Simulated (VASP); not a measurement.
Energy against volume of NbN (rock salt). All values below come from optB86b-vdW, VASP's PBE PAW potentials (set 64) (plane waves; VASP). Numerical set-up: 520 eV cut-off, 14×14×14 Γ-centred mesh, first-order Methfessel-Paxton smearing of 0.10 eV, potentials Nb_sv N.

```json
[
 {"V (Å³/atom)": "10.031", "E (eV/atom)": "-8.37266"},
 {"V (Å³/atom)": "10.352", "E (eV/atom)": "-8.40607"},
 {"V (Å³/atom)": "10.672", "E (eV/atom)": "-8.41682"},
 {"V (Å³/atom)": "10.992", "E (eV/atom)": "-8.40829"}
]
```

Fit these four points and predict the energy of the run at 11.312 Å³/atom.

A cubic in V^(−2/3), the third-order Birch-Murnaghan form, passes through the four points with V0 = 10.68 Å³/atom and B0 = 320 GPa, and gives -8.3832 eV/atom there. The run gave -8.3834 eV/atom, -0.1 meV/atom from the fit; all five points give B0 = 319 GPa.

The compound is NbN in the rock salt structure, the cubic δ form, which competes with hexagonal ones. It was relaxed first.
